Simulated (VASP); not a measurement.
Write the native input for VASP 6.6.1 that does the following.

```
Task                   : single point
Functional             : PBE
Potentials or basis    : VASP PAW PBE potentials, release 64 (Sm, Ti_sv)
Cutoff                 : 520 eV
k mesh                 : 3 × 5 × 3
Occupations            : fermi-dirac, width 0.1 eV
Spin                   : collinear spin, typed start
Starting moments       : [5.4, 5.4, 0.0, 0.0, 0.0, 0.0, 0.0, 0.0] μB
Dipole correction      : no
Further INCAR settings : ALGO = Normal; EDIFF = 1e-07; NBANDS = 66
```

The structure of SmTi3 lies in POSCAR:

```
SmTi3
1.0
   -4.0785007200      0.0000000000     -4.0785007200
    0.0000000000     -4.0785007200      0.0000000000
   -4.0785007200      0.0000000000      4.0785007200
Sm Ti
2 6
Direct
    0.0000000000      0.0000000000      0.0000000000
    0.5000000000      0.0000000000      0.5000000000
    0.7500000000      0.5000000000      0.2500000000
    0.2500000000      0.5000000000      0.7500000000
    0.0000000000      0.0000000000      0.5000000000
    0.5000000000      0.0000000000      0.0000000000
    0.7500000000      0.5000000000      0.7500000000
    0.2500000000      0.5000000000      0.2500000000
```

The cell was built by a generator and needn't be a form met in nature.

These files were run (other wordings do the same):

INCAR

```
ALGO = Normal
EDIFF = 1E-7
ENCUT = 520
GGA = PE
ISIF = 2
ISMEAR = -1
ISPIN = 2
LASPH = True
LCHARG = False
LMAXMIX = 6
LORBIT = 11
LREAL = False
LWAVE = False
MAGMOM = 5.4 5.4 0 0 0 0 0 0
NBANDS = 66
NELM = 150
PREC = Accurate
SIGMA = 0.1
```

KPOINTS

```
k-points
0
Gamma
  3 5 3
```

Potentials or basis: VASP PAW PBE potentials, release 64 (Sm, Ti_sv).

Command:

```sh
$ cat potpaw_PBE.64/Sm/POTCAR potpaw_PBE.64/Ti_sv/POTCAR > POTCAR
$ mpirun -np 1 vasp_std > vasp.out
```

Results of the run:

The pressure is 14.9 GPa. The band gap on the k mesh is none (metal or under the smearing width). The net moment is 11.41 μB per cell, the site moments are Sm +5.38; Ti -0.02, -0.00 μB and the valence electrons inside the program's atomic spheres are Sm 14.02; Ti 10.38.

Caveat: the k mesh is coarse (spacing up to 0.36 Å⁻¹), so the values aren't converged; the magnetic or orbital state may not be the lowest; spin-orbit coupling is left out, which moves the levels of the heavy elements; without U or exact exchange the f levels are misplaced, which can close gaps and shift moments and volumes.

Run time: 17 min on 1 thread of Intel(R) Xeon(R) Platinum 8259CL CPU @ 2.50GHz (Skylake/Cascade Lake), on a shared host, peak memory 0.38 GiB.
